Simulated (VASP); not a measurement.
All values below come from PBEsol GGA, VASP's PBE PAW potentials (set 64) (plane waves; VASP).

A VASP calculation is set up with these files.

**INCAR**
```
ENCUT = 300   ! plane-wave cut-off (eV)
LMAXMIX = 6   ! l cut-off of mixed one-centre charges
LASPH = .TRUE.   ! aspherical one-centre terms
NELM = 100
LORBIT = 11
LCHARG = .FALSE.
ISPIN = 2   ! spin-polarised
ISIF = 2
LWAVE = .FALSE.
GGA = PS   ! PBEsol
LREAL = .FALSE.   ! projection in real space or not
SYSTEM = GdMg
ISMEAR = 0
EDIFF = 1E-6   ! SCF stop (eV)
ALGO = Normal   ! blocked Davidson
SIGMA = 0.1   ! width (eV)
PREC = Accurate
```

File POSCAR:
```
GdMg
1
    3.7720310000     0.0000000000     0.0000000000
    0.0000000000     3.7720310000     0.0000000000
    0.0000000000     0.0000000000     3.7720310000
Gd Mg
1 1
Direct
  0.5000000000   0.5000000000   0.5000000000
  0.0000000000   0.0000000000   0.0000000000
```

### KPOINTS
```
K-points
0
gamma
 12 12 12
0 0 0
```

POTCAR, in this order: Gd Mg (PBE.64 set). Program: vasp_std. The INCAR's line for the spin-polarised start is left out here.

The resulting files:

**OSZICAR**
```
       N       E                     dE             d eps       ncg     rms          rms(c)
DAV:   1     0.106608253913E+03    0.10661E+03   -0.59709E+03  6776   0.177E+03
DAV:   2     0.616328190520E+01   -0.10044E+03   -0.91835E+02  7090   0.207E+02
DAV:   3    -0.939085475026E+01   -0.15554E+02   -0.15350E+02  7854   0.798E+01
DAV:   4    -0.117839672963E+02   -0.23931E+01   -0.23841E+01 11244   0.274E+01
DAV:   5    -0.118386541986E+02   -0.54687E-01   -0.54655E-01  8232   0.485E+00    0.388E+01
DAV:   6    -0.164196768753E+02   -0.45810E+01   -0.14352E+01  7526   0.772E+01    0.650E+01
DAV:   7    -0.143309522024E+02    0.20887E+01   -0.18312E+01  6714   0.378E+01    0.204E+01
DAV:   8    -0.139413513567E+02    0.38960E+00   -0.11035E+00  8290   0.194E+01    0.149E+01
DAV:   9    -0.176436495679E+02   -0.37023E+01   -0.11058E+01  7162   0.329E+01    0.518E+01
DAV:  10    -0.141260803394E+02    0.35176E+01   -0.31046E+00  7578   0.159E+01    0.191E+01
DAV:  11    -0.138380264511E+02    0.28805E+00   -0.39290E-01  9114   0.830E+00    0.365E+00
DAV:  12    -0.138743519066E+02   -0.36325E-01   -0.47057E-02  9286   0.143E+00    0.348E+00
DAV:  13    -0.138765654541E+02   -0.22135E-02   -0.27504E-03  9038   0.611E-01    0.213E+00
DAV:  14    -0.138775957376E+02   -0.10303E-02   -0.37004E-04  9998   0.166E-01    0.150E+00
DAV:  15    -0.138788054509E+02   -0.12097E-02   -0.15966E-03  9228   0.501E-01    0.609E-01
DAV:  16    -0.138782496400E+02    0.55581E-03   -0.29543E-04  9614   0.178E-01    0.502E-01
DAV:  17    -0.138777634617E+02    0.48618E-03   -0.27007E-04  8354   0.243E-01    0.326E-01
DAV:  18    -0.138774896281E+02    0.27383E-03   -0.20239E-04  9252   0.181E-01    0.246E-01
DAV:  19    -0.138773916562E+02    0.97972E-04   -0.74944E-05 10912   0.860E-02    0.275E-01
DAV:  20    -0.138773747859E+02    0.16870E-04   -0.15094E-05  7860   0.216E-02    0.330E-01
DAV:  21    -0.138773921599E+02   -0.17374E-04   -0.11568E-06  5324   0.193E-02    0.204E-01
DAV:  22    -0.138773117435E+02    0.80416E-04   -0.80288E-05  7456   0.150E-01    0.113E-01
DAV:  23    -0.138772950507E+02    0.16693E-04   -0.21899E-05  9660   0.474E-02    0.713E-02
DAV:  24    -0.138772908819E+02    0.41688E-05   -0.35544E-06  8586   0.172E-02    0.620E-02
DAV:  25    -0.138772841267E+02    0.67552E-05   -0.33242E-06  6388   0.266E-02    0.567E-02
DAV:  26    -0.138772774039E+02    0.67228E-05   -0.60246E-06  7702   0.344E-02    0.413E-02
DAV:  27    -0.138772757510E+02    0.16529E-05   -0.22394E-06  6344   0.187E-02    0.240E-02
DAV:  28    -0.138772754640E+02    0.28701E-06   -0.12493E-06  5112   0.783E-03
   1 F= -.13877275E+02 E0= -.13871972E+02  d E =-.106070E-01  mag=     7.5549
```

**OUTCAR**
```
------------------------ aborting loop because EDIFF is reached ----------------------------------------
  FORCE on cell =-STRESS in cart. coord.  units (eV):
  Direction    XX          YY          ZZ          XY          YZ          ZX
  --------------------------------------------------------------------------------------
  Total        0.0828090      0.0828090      0.0828090      0.0000000     -0.0000000      0.0000000
  in kB        2.4720802      2.4720802      2.4720802      0.0000000     -0.0000000      0.0000000
  external PRESSURE =       2.4720802 kB  Pullay stress =       0.0000000 kB
  volume of cell :       53.67
      direct lattice vectors                 reciprocal lattice vectors
     3.772031000  0.000000000  0.000000000     0.265109168  0.000000000  0.000000000
     0.000000000  3.772031000  0.000000000     0.000000000  0.265109168  0.000000000
     0.000000000  0.000000000  3.772031000     0.000000000  0.000000000  0.265109168
 POSITION                                       TOTAL-FORCE (eV/Angst)
 -----------------------------------------------------------------------------------
      1.88602      1.88602      1.88602         0.000000      0.000000      0.000000
      0.00000      0.00000      0.00000         0.000000      0.000000      0.000000
 -----------------------------------------------------------------------------------
    total drift:                                0.000000     -0.000000     -0.000000
  FREE ENERGIE OF THE ION-ELECTRON SYSTEM (eV)
  ---------------------------------------------------
  free  energy   TOTEN  =       -13.8772754640 eV

  energy  without entropy=      -13.8666684309  energy(sigma->0) =      -13.87197195

 total charge

# of ion       s       p       d       f       tot
--------------------------------------------------
    1        2.052   5.546   0.560   7.018  15.175
    2        0.239   0.138   0.011   0.000   0.388
--------------------------------------------------
tot          2.291   5.684   0.571   7.018  15.564

 magnetization (x)

# of ion       s       p       d       f       tot
--------------------------------------------------
    1        0.003  -0.047   0.205   6.786   6.947
    2       -0.011   0.010   0.003   0.000   0.001
--------------------------------------------------
tot         -0.008  -0.037   0.208   6.786   6.949
```
(Selected blocks of OUTCAR.)

File OUTCAR:
```
 val. band max:        2.7923913325   @ k =   0.4167   0.0833   0.0000

 cond. band min:       2.8043049717   @ k =   0.2500   0.2500   0.2500


 Fermi energy:         2.7947969915

 spin component 1

 k-point     1 :       0.0000    0.0000    0.0000
  band No.  band energies     occupation
      1     -42.3980      1.00000
      2     -19.6887      1.00000
      3     -19.6887      1.00000
      4     -19.6887      1.00000
      5      -3.0970      1.00000
      6      -1.9411      1.00000
      7      -1.9411      1.00000
      8      -1.9411      1.00000
      9      -1.9321      1.00000
     10      -1.9321      1.00000
     11      -1.9321      1.00000
     12      -1.9238      1.00000
     13       2.0241      1.00000
     14       2.0241      1.00000
     15       6.3210      0.00000
     16       6.3210      0.00000
     17       6.3210      0.00000
     18       7.6831      0.00000

 k-point     2 :       0.0833    0.0000    0.0000
  band No.  band energies     occupation
      1     -42.3973      1.00000
      2     -19.7071      1.00000
      3     -19.6873      1.00000
      4     -19.6873      1.00000
      5      -3.0007      1.00000
      6      -1.9454      1.00000
      7      -1.9400      1.00000
      8      -1.9400      1.00000
      9      -1.9341      1.00000
     10      -1.9307      1.00000
     11      -1.9307      1.00000
     12      -1.9246      1.00000
     13       2.0447      1.00000
     14       2.0671      1.00000
     15       5.9745      0.00000
     16       5.9745      0.00000
     17       6.3419      0.00000
     18       7.3727      0.00000

 k-point     3 :       0.1667    0.0000    0.0000
  band No.  band energies     occupation
      1     -42.3951      1.00000
      2     -19.7563      1.00000
      3     -19.6838      1.00000
      4     -19.6838      1.00000
      5      -2.7197      1.00000
      6      -1.9561      1.00000
      7      -1.9394      1.00000
...
```

At this cut-off the stress carries a Pulay error, which pulls relaxed volumes low. The run has a spin-polarised start.

The structure comes from a computed database's GdMg entry (Pm-3m); how it stands against other phases isn't given here. The cell was not relaxed at this level.
